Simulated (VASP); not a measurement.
# Cs2GeCl (P4/mmm) in VASP: a series of runs, part 2 of 2

VASP 6.6.1.

## (3) Relaxation of cell and atoms, LDA

Input file INCAR:

```
SYSTEM = Cs2GeCl
ALGO = Normal ; EDIFF = 1E-6
EDIFFG = -0.01 ; ENCUT = 600
GGA = CA ; IBRION = 2
ISIF = 3 ; ISMEAR = 0
LASPH = .TRUE. ; LCHARG = .FALSE.
LREAL = .FALSE. ; LWAVE = .FALSE.
NELM = 60 ; NSW = 60
PREC = Accurate ; SIGMA = 0.05
```

Input file KPOINTS:

```
k-points
0
G
  5 5 6
  0 0 0
```

Input file POSCAR:

```
Cs2GeCl
1.0
    5.2781000800      0.0000000000      0.0000000000
    0.0000000000      5.2781000800      0.0000000000
    0.0000000000      0.0000000000      4.9962220800
Cs Ge Cl
2 1 1
Direct
    0.0000000000      0.5000000000      0.5000000000
    0.5000000000      0.0000000000      0.5000000000
    0.5000000000      0.5000000000      0.0000000000
    0.0000000000      0.0000000000      0.0000000000
```

Potentials or basis: VASP PAW LDA potentials, release 64 (Cs_sv, Ge_d, Cl).

Launch:

```
cat potpaw_LDA.64/Cs_sv/POTCAR potpaw_LDA.64/Ge_d/POTCAR potpaw_LDA.64/Cl/POTCAR > POTCAR
mpirun -np 1 vasp_std > vasp.out
```

OUTCAR:

```text
SYSTEM = Cs2GeCl
   EDIFF = 1E-6
   EDIFFG = -0.01
   ENCUT = 600
   GGA = CA
   IBRION = 2
   ISIF = 3
   ISMEAR = 0
   LASPH = .TRUE.
   LREAL = .FALSE.
   NELM = 60
   NSW = 60
   PREC = Accurate

 ion  position               nearest neighbor table
   1  0.000  0.500  0.500-
   2  0.500  0.000  0.500-
   3  0.500  0.500  0.000-
   4  0.000  0.000  0.000-

  LATTYP: Found a simple tetragonal cell.
 ALAT       =     5.2781000800
 C/A-ratio  =     0.9465947982

  Lattice vectors:

 A1 = (   5.2781000800,   0.0000000000,   0.0000000000)
 A2 = (   0.0000000000,   5.2781000800,   0.0000000000)
 A3 = (   0.0000000000,   0.0000000000,   4.9962220800)

Analysis of symmetry for initial positions (statically):
=====================================================================
 Subroutine PRICEL returns:
 Original cell was already a primitive cell.

 Routine SETGRP: Setting up the symmetry group for a
 simple tetragonal supercell.

 Subroutine GETGRP returns: Found 16 space group operations
 (whereof 16 operations were pure point group operations)
 out of a pool of 16 trial point group operations.

The static configuration has the point symmetry D_4h.

Analysis of symmetry for dynamics (positions and initial velocities):
=====================================================================
 Subroutine PRICEL returns:
 Original cell was already a primitive cell.

 Routine SETGRP: Setting up the symmetry group for a
 simple tetragonal supercell.

 Subroutine GETGRP returns: Found 16 space group operations
 (whereof 16 operations were pure point group operations)
 out of a pool of 16 trial point group operations.

The dynamic configuration has the point symmetry D_4h.

 Subroutine INISYM returns: Found 16 space group operations
 (whereof 16 operations are pure point group operations),
 and found     1 'primitive' translations

----------------------------------------------------------------------------------------

                                     Primitive cell

  volume of cell :     139.1865

  direct lattice vectors                    reciprocal lattice vectors
     5.278100080  0.000000000  0.000000000     0.189462114  0.000000000  0.000000000
     0.000000000  5.278100080  0.000000000     0.000000000  0.189462114  0.000000000
     0.000000000  0.000000000  4.996222080     0.000000000  0.000000000  0.200151231

  length of vectors
     5.278100080  5.278100080  4.996222080     0.189462114  0.189462114  0.200151231

  position of ions in fractional coordinates (direct lattice)
     0.000000000  0.500000000  0.500000000
     0.500000000  0.000000000  0.500000000
     0.500000000  0.500000000  0.000000000
     0.000000000  0.000000000  0.000000000

  ion indices of the primitive-cell ions
   primitive index   ion index
                 1           1
                 2           2
                 3           3
                 4           4

----------------------------------------------------------------------------------------

 KPOINTS: k-points

Automatic generation of k-mesh.
 Grid dimensions read from file:
 generate k-points for:    5    5    6

[... 49 lines left out ...]
   ions per type =               2   1   1
   NGX,Y,Z   is equivalent  to a cutoff of  13.23, 13.23, 13.31 a.u.
   NGXF,Y,Z  is equivalent  to a cutoff of  26.46, 26.46, 26.62 a.u.
 SYSTEM =  Cs2GeCl
   PREC   = accura    normal or accurate (medium, high low for compatibility)
   ISTART =      0    job   : 0-new  1-cont  2-samecut
   ICHARG =      2    charge: 1-file 2-atom 10-const
   ISPIN  =      1    spin polarized calculation?
   LNONCOLLINEAR =      F non collinear calculations
   LSORBIT =      F    spin-orbit coupling
   LASPH  =      T    aspherical Exc in radial PAW
   ENCUT  =  600.0 eV  44.10 Ry    6.64 a.u.  10.54 10.54  9.98*2*pi/ulx,y,z
   NELM   =     60;   NELMIN=  2; NELMDL= -5     # of ELM steps
   EDIFF  = 0.1E-05   stopping-criterion for ELM
   LREAL  =      F    real-space projection
   EDIFFG = -.1E-01   stopping-criterion for IOM
   NSW    =     60    number of steps for IOM
   IBRION =      2    ionic relax: 0-MD 1-quasi-New 2-CG
   NFREE  =      1    steps in history (QN), initial steepest desc. (CG)
   ISIF   =      3    stress and relaxation
   ISYM   =      2    0-nonsym 1-usesym 2-fastsym
   POTIM  = 0.5000    time-step for ionic-motion
   TEBEG  =    0.0;   TEEND  =   0.0 temperature during run
   PSTRESS=    0.0 pullay stress
   NELECT =      39.0000    total number of electrons
   NUPDOWN=      -1.0000    fix difference up-down
   EMIN   =  10.00;   EMAX   =-10.00  energy-range for DOS
   EFERMI =   0.00;   METHOD = LEGACY
   ISMEAR =     0;   SIGMA  =   0.05  broadening in eV -4-tet -1-fermi 0-gaus
   EFERMI_NEDOS =   21; number of points for ismear=-14 and -15
   IALGO  =     38    algorithm
   IMIX   =      4    mixing-type and parameters
     AMIX     =   0.40;   BMIX     =  1.00
     AMIX_MAG =   1.60;   BMIX_MAG =  1.00
  volume/ion in A,a.u.               =      34.80       234.82
  Fermi-wavevector in a.u.,A,eV,Ry     =   1.071266  2.024399 15.614197  1.147611
  Thomas-Fermi vector in A             =   2.207001
   LORBIT       =      0    0 simple, 1 ext, 2 COOP (PROOUT), +10 PAW based schemes
   GGA     = CA    functional components
   LHFCALC =     F    Hartree Fock is set to
   AEXX    =    0.0000 exact exchange contribution
   IVDW    =     0    specifies the selected vdW correction
   LEPSILON=     F    determine dielectric tensor
   LRPA    =     F    only Hartree local field effects (RPA)
 conjugate gradient relaxation of ions
 non-spin polarized calculation
 Gauss-broadening in eV      SIGMA  =   0.05
  energy-cutoff  :      600.00
  volume of cell :      139.19
 maximum number of plane-waves:      4668
 NGX is ok and might be reduce to    42
   NGX = 21   NGY = 21   NGZ = 19

--------------------------------------- Ionic step        1  -------------------------------------------

 number of electron      38.9999986 magnetization

 Free energy of the ion-electron system (eV)
  ---------------------------------------------------
  ext. energy  EPLUGINS =         0.00000000
  ---------------------------------------------------
  free energy    TOTEN  =       -11.18985954 eV

  energy without entropy =      -11.18408706  energy(sigma->0) =      -11.18697330

------------------------ aborting loop because EDIFF is reached ----------------------------------------

  FORCE on cell =-STRESS in cart. coord.  units (eV):
  Direction    XX          YY          ZZ          XY          YZ          ZX
  --------------------------------------------------------------------------------------
  -------------------------------------------------------------------------------------
  Total        0.1858040      0.1858040     -3.2568821      0.0000000      0.0000000      0.0000000
  in kB        2.1387931      2.1387931    -37.4900179      0.0000000      0.0000000      0.0000000
  external PRESSURE =     -11.0708106 kB  Pullay stress =       0.0000000 kB
[... 95 lines left out ...]
  FREE ENERGIE OF THE ION-ELECTRON SYSTEM (eV)
  ---------------------------------------------------
  free  energy   TOTEN  =       -11.5218073629 eV

  energy  without entropy=      -11.5190072825  energy(sigma->0) =      -11.52040732

 E-fermi :   3.1908     XC(G=0):  -9.4742

 val. band max:        3.1626034300   @ k =   0.2000   0.2000   0.0000
 cond. band min:       3.2232766197   @ k =   0.2000   0.0000   0.0000
 fundamental gap:      0.0606731898
 Fermi energy:         3.1907860374

 k-point     1 :       0.0000    0.0000    0.0000
  band No.  band energies     occupation
      1     -21.1859      2.00000
      2     -21.1834      2.00000
      3     -21.1747      2.00000
      4     -21.1663      2.00000
      5     -21.1663      2.00000
      6     -19.0039      2.00000
[... 613 lines left out ...]
     22       5.7351      0.00000
     23       6.5962      0.00000

[... ionic steps 4 to 12 ...]

--------------------------------------- Ionic step       13  -------------------------------------------

 number of electron      38.9999987 magnetization

------------------------ aborting loop because EDIFF is reached ----------------------------------------
[... 71 lines left out ...]
--------------------------------------- Ionic step       15  -------------------------------------------

 number of electron      38.9999982 magnetization

 Free energy of the ion-electron system (eV)
  ---------------------------------------------------
  ext. energy  EPLUGINS =         0.00000000
  ---------------------------------------------------
  free energy    TOTEN  =       -11.97952446 eV

  energy without entropy =      -11.97474975  energy(sigma->0) =      -11.97713710

 E-fermi :   2.8320     XC(G=0):  -9.2112

 val. band max:        2.8076109928   @ k =   0.2000   0.2000   0.0000
 cond. band min:       2.8473580055   @ k =   0.2000   0.2000   0.3333
 fundamental gap:      0.0397470127
 Fermi energy:         2.8320428031

 k-point     1 :       0.0000    0.0000    0.0000
  band No.  band energies     occupation
      1     -21.6414      2.00000
      2     -21.6348      2.00000
      3     -21.6348      2.00000
      4     -21.6308      2.00000
      5     -21.6240      2.00000
      6     -19.1419      2.00000
[... 644 lines left out ...]
  FREE ENERGIE OF THE ION-ELECTRON SYSTEM (eV)
  ---------------------------------------------------
  free  energy   TOTEN  =       -11.9795244580 eV

  energy  without entropy=      -11.9747497505  energy(sigma->0) =      -11.97713710

 reached required accuracy - stopping structural energy minimisation
```

CONTCAR:

```text
Cs2GeCl
   1.00000000000000
     5.9842302918750576    0.0000000000000000    0.0000000000000000
     0.0000000000000000    5.9842302918750576   -0.0000000000000000
     0.0000000000000000    0.0000000000000000    3.6316895648424543
  Cs              Ge              Cl
     2     1     1
Direct
     0.0000000000000000    0.5000000000000000    0.5000000000000000
     0.5000000000000000    0.0000000000000000    0.5000000000000000
     0.5000000000000000    0.5000000000000000    0.0000000000000000
     0.0000000000000000    0.0000000000000000    0.0000000000000000

  0.00000000E+00  0.00000000E+00  0.00000000E+00
  0.00000000E+00  0.00000000E+00  0.00000000E+00
  0.00000000E+00  0.00000000E+00  0.00000000E+00
  0.00000000E+00  0.00000000E+00  0.00000000E+00
```

Wall time 12 min (1 thread of Intel Xeon Platinum 8375C at 2.90GHz (Ice Lake), shared host); peak memory 0.29 GiB.

What came out:

- Free energy: -11.9795 eV
- Relaxed volume: 32.51 Å³/atom
- Relaxed cell: a = 5.984 Å, b = 5.984 Å, c = 3.632 Å, α = 90.00°, β = 90.00°, γ = 90.00°
- Space group after relaxing (to 0.05 Å): P4/mmm (No. 123)
- Energy gained by relaxing: 197.4 meV/atom
- Ionic steps: 15
- Pressure after relaxing: 0.0 GPa
- Band gap on the k mesh: none (metal or under the smearing width)

The path:
```tsv
step	energy change (eV)	largest force (eV/Å)	pressure (GPa)	volume (Å³)
1	0.0000	0.0000	-1.11	139.19
2	-0.1193	0.0000	-0.49	134.32
3	-0.3319	0.0000	2.49	119.43
4	-0.4302	0.0000	2.38	120.24
5	-0.6644	0.0000	1.71	121.91
6	-0.5896	0.0000	2.19	122.03
7	-0.7493	0.0000	1.47	122.48
8	-0.7545	0.0000	1.50	122.53
9	-0.7837	0.0000	0.59	126.86
10	-0.7891	0.0000	-0.01	130.41
11	-0.7892	0.0000	0.02	130.05
12	-0.7892	0.0000	0.08	129.66
13	-0.7892	0.0000	0.07	129.85
14	-0.7895	0.0000	0.02	129.96
15	-0.7897	0.0000	0.00	130.05
```

Final structure:
```yaml
crystal:
  lattice:
    - [5.98423, 0.00000, 0.00000]
    - [0.00000, 5.98423, 0.00000]
    - [0.00000, 0.00000, 3.63169]
  atoms:
    - { symbol: Cs, position: [0.00000, 0.50000, 0.50000] }
    - { symbol: Cs, position: [0.50000, 0.00000, 0.50000] }
    - { symbol: Ge, position: [0.50000, 0.50000, 0.00000] }
    - { symbol: Cl, position: [0.00000, 0.00000, 0.00000] }
```

Levels at points of the mesh, in eV from the Fermi level:
| k point | band 15 | band 16 | band 17 | band 18 | band 19 | band 20 | band 21 | band 22 | band 23 |
| --- | --- | --- | --- | --- | --- | --- | --- | --- | --- |
| (0.00, 0.00, 0.00) | -7.69 | -2.76 | -2.76 | -2.06 | 0.81 | 0.81 | 1.92 | 2.38 | 2.88 |
| (0.00, 0.00, 0.50) | -6.51 | -3.99 | -3.48 | -3.48 | -2.11 | -0.49 | -0.49 | 3.72 | 5.68 |

Caveat: an odd number of electrons without spin polarisation forces a metal; a magnetic or distorted state may lie lower. Spin-orbit coupling is left out, which matters for the levels of Cs.

## (4) For comparison

An earlier run on the cell as given: functional PBE; potentials or basis VASP PAW PBE potentials, release 64 (Cs_sv, Ge_d, Cl); cutoff 520 eV; k mesh 5 × 5 × 6; occupations fermi-dirac, width 0.05 eV; no spin polarisation.

* Pressure: 2.0 GPa
* Band gap on the k mesh: none (metal or under the smearing width)

## (5) Overview

| task | level | potentials or basis | cell | cutoff (eV) | smearing | gap on the mesh (eV) | pressure (GPa) | relaxed volume (Å³/atom) |
| --- | --- | --- | --- | --- | --- | --- | --- | --- |
| relaxation of cell and atoms | PBE | VASP PAW PBE potentials, release 64 (Cs_sv, Ge_d, Cl) | relaxed | 600 | gaussian 0.05 eV | none | 0.0 | 39.05 |
| relaxation of cell and atoms | LDA | VASP PAW LDA potentials, release 64 (Cs_sv, Ge_d, Cl) | relaxed | 600 | gaussian 0.05 eV | none | 0.0 | 32.51 |
| single point | PBE | VASP PAW PBE potentials, release 64 (Cs_sv, Ge_d, Cl) | as given | 520 | fermi-dirac 0.05 eV | none | 2.0 | - |

Alike in all rows: no spin polarisation; k mesh 5 × 5 × 6.

Caveats: an odd number of electrons without spin polarisation forces a metal; a magnetic or distorted state may lie lower.

Total energies depend on the potentials used, so only differences within one code and one set of settings carry meaning.
